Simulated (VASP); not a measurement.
All values below come from PBE GGA with D4 dispersion, VASP's PBE PAW potentials (set 64) (plane waves; VASP).

VASP input:

KPOINTS:
```
Automatic mesh
0
Gamma
5 5 5
0 0 0
```

POSCAR:
```
CsPbCl3
5.673150
  0.9999999148   0.0000000000   0.0000000000
  0.0000000000   0.9999999148   0.0000000000
  0.0000000000   0.0000000000   0.9999999148
Cs Pb Cl
1 1 3
direct
  0.0000000000   0.0000000000   0.0000000000
  0.5000000000   0.5000000000   0.5000000000
  0.5000000000   0.0000000000   0.5000000000
  0.0000000000   0.5000000000   0.5000000000
  0.5000000000   0.5000000000   0.0000000000
```

**INCAR**
```
LASPH = .TRUE.
ENCUT = 520   ! plane-wave cut-off (eV)
ISIF = 2   ! forces and stress, cell fixed
PREC = Accurate
LORBIT = 11   ! lm-projected
LWAVE = .FALSE.
GGA = PE   ! PBE
LREAL = .FALSE.   ! projection in real space or not
NELM = 100
SYSTEM = CsPbCl3
LEFG = .TRUE.
NEDOS = 601
ISMEAR = -5
IVDW = 13
LCHARG = .TRUE.
EDIFF = 1E-7   ! SCF stop (eV)
ALGO = Normal   ! blocked Davidson
LMAXMIX = 4
```

POTCAR, in this order: Cs_sv Pb_d Cl (PBE.64 set). Program: vasp_std.

Output of the run:

**OSZICAR**
```
       N       E                     dE             d eps       ncg     rms          rms(c)
DAV:   1     0.416526951715E+03    0.41653E+03   -0.19397E+04   520   0.153E+03
DAV:   2     0.291910545010E+02   -0.38734E+03   -0.37962E+03   658   0.344E+02
DAV:   3    -0.167222342081E+02   -0.45913E+02   -0.45721E+02   618   0.129E+02
DAV:   4    -0.184400584754E+02   -0.17178E+01   -0.17150E+01   720   0.329E+01
DAV:   5    -0.184677793873E+02   -0.27721E-01   -0.27707E-01   690   0.317E+00    0.515E+00
DAV:   6    -0.175855881380E+02    0.88219E+00   -0.18963E+00   752   0.155E+01    0.342E+00
DAV:   7    -0.175444089003E+02    0.41179E-01   -0.67398E-01   754   0.501E+00    0.189E+00
DAV:   8    -0.175588181207E+02   -0.14409E-01   -0.89928E-02   762   0.259E+00    0.298E-01
DAV:   9    -0.175566744744E+02    0.21436E-02   -0.26125E-02   788   0.130E+00    0.135E-01
DAV:  10    -0.175572374833E+02   -0.56301E-03   -0.27115E-03   680   0.362E-01    0.349E-02
DAV:  11    -0.175573149292E+02   -0.77446E-04   -0.19228E-04   660   0.108E-01    0.125E-02
DAV:  12    -0.175573195972E+02   -0.46680E-05   -0.33389E-05   676   0.695E-02    0.952E-03
DAV:  13    -0.175573181502E+02    0.14470E-05   -0.58811E-06   716   0.133E-02    0.231E-03
DAV:  14    -0.175573182975E+02   -0.14725E-06   -0.86491E-07   624   0.883E-03    0.145E-03
DAV:  15    -0.175573181705E+02    0.12694E-06   -0.47182E-08   436   0.284E-03    0.281E-04
DAV:  16    -0.175573181803E+02   -0.97953E-08   -0.28268E-08   376   0.118E-03
   1 F= -.18440849E+02 E0= -.18440849E+02  d E =0.000000E+00
```

File OUTCAR:
```
------------------------ aborting loop because EDIFF is reached ----------------------------------------
  Edisp (eV):   -0.88353
  FORCE on cell =-STRESS in cart. coord.  units (eV):
  Direction    XX          YY          ZZ          XY          YZ          ZX
  --------------------------------------------------------------------------------------
  Total      -0.02020    -0.02020    -0.02020    -0.00000    -0.00000    -0.00000
  in kB      -0.17725    -0.17725    -0.17725    -0.00000    -0.00000    -0.00000
  external pressure =       -0.18 kB  Pullay stress =        0.00 kB
  volume of cell :      182.59
      direct lattice vectors                 reciprocal lattice vectors
     5.673149517  0.000000000  0.000000000     0.176268931  0.000000000  0.000000000
     0.000000000  5.673149517  0.000000000     0.000000000  0.176268931  0.000000000
     0.000000000  0.000000000  5.673149517     0.000000000  0.000000000  0.176268931
 POSITION                                       TOTAL-FORCE (eV/Angst)
 -----------------------------------------------------------------------------------
      0.00000      0.00000      0.00000         0.000000      0.000000      0.000000
      2.83657      2.83657      2.83657         0.000000      0.000000      0.000000
      2.83657      0.00000      2.83657         0.000000      0.000000      0.000000
      0.00000      2.83657      2.83657         0.000000      0.000000      0.000000
      2.83657      2.83657      0.00000         0.000000      0.000000      0.000000
 -----------------------------------------------------------------------------------
    total drift:                                0.000000     -0.000000     -0.000000
  FREE ENERGIE OF THE ION-ELECTRON SYSTEM (eV)
  ---------------------------------------------------
  free  energy   TOTEN  =       -18.4408486611 eV

  energy  without entropy=      -18.4408486611  energy(sigma->0) =      -18.44084866

 total charge

# of ion       s       p       d       tot
------------------------------------------
    1        1.829   4.713   0.010   6.553
    2        1.516   0.424   9.857  11.797
    3        1.600   3.527   0.000   5.126
    4        1.600   3.527   0.000   5.126
    5        1.600   3.527   0.000   5.126
--------------------------------------------------
tot          8.145  15.718   9.867  33.729

 Electric field gradients after diagonalization (V/A^2)
 (convention: |V_zz| > |V_xx| > |V_yy|)
----------------------------------------------------------------------
 ion       V_xx      V_yy      V_zz     asymmetry (V_yy - V_xx)/ V_zz
----------------------------------------------------------------------
   1      -0.000    -0.000    -0.000      -0.183
   2      -0.000    -0.000    -0.000      -0.131
   3     -43.945   -43.945    87.891       0.000
   4     -43.945   -43.945    87.891       0.000
   5     -43.945   -43.945    87.891       0.000
```
(Selected blocks of OUTCAR.)

**OUTCAR**
```
 val. band max:        0.8008971439   @ k =   0.4000   0.4000   0.4000

 cond. band min:       3.8411585950   @ k =   0.4000   0.4000   0.4000


 Fermi energy:         0.8195939458

 k-point     1 :       0.0000    0.0000    0.0000
  band No.  band energies     occupation
      1     -19.8384      2.00000
      2     -15.2888      2.00000
      3     -15.2888      2.00000
      4     -15.0919      2.00000
      5     -15.0919      2.00000
      6     -15.0919      2.00000
      7     -13.4838      2.00000
      8     -12.7165      2.00000
      9     -12.7165      2.00000
     10      -6.6313      2.00000
     11      -6.6313      2.00000
     12      -6.6313      2.00000
     13      -5.1772      2.00000
     14      -2.9743      2.00000
     15      -2.9743      2.00000
     16      -2.9743      2.00000
     17      -1.0163      2.00000
     18      -1.0163      2.00000
     19      -1.0163      2.00000
     20      -0.9260      2.00000
     21      -0.9260      2.00000
     22      -0.9260      2.00000
     23       4.8689      0.00000
     24       5.8838      0.00000
     25       5.8838      0.00000
     26       6.7857      0.00000

 k-point     2 :       0.2000    0.0000    0.0000
  band No.  band energies     occupation
      1     -19.8378      2.00000
      2     -15.2888      2.00000
      3     -15.2595      2.00000
      4     -15.0923      2.00000
      5     -15.0923      2.00000
      6     -15.0919      2.00000
      7     -13.4395      2.00000
      8     -12.8114      2.00000
      9     -12.7158      2.00000
     10      -6.6280      2.00000
     11      -6.6253      2.00000
     12      -6.6253      2.00000
     13      -5.5713      2.00000
     14      -2.9492      2.00000
     15      -2.9492      2.00000
     16      -2.2673      2.00000
     17      -1.0534      2.00000
     18      -1.0488      2.00000
     19      -1.0488      2.00000
     20      -0.9601      2.00000
     21      -0.9601      2.00000
     22      -0.9069      2.00000
...
```

Unless said otherwise, spin-orbit coupling is left out, though it shifts the bands of the heavy elements here.

The compound is CsPbCl3 in the cubic perovskite structure, the ideal cubic form; the compound distorts at low or room temperature. It was relaxed first. The band edges printed are those on the 5×5×5 Γ-centred mesh, which misses the zone corner R (0.5, 0.5, 0.5), where the true edges of this cubic perovskite lie, so the gap between them comes out too wide.
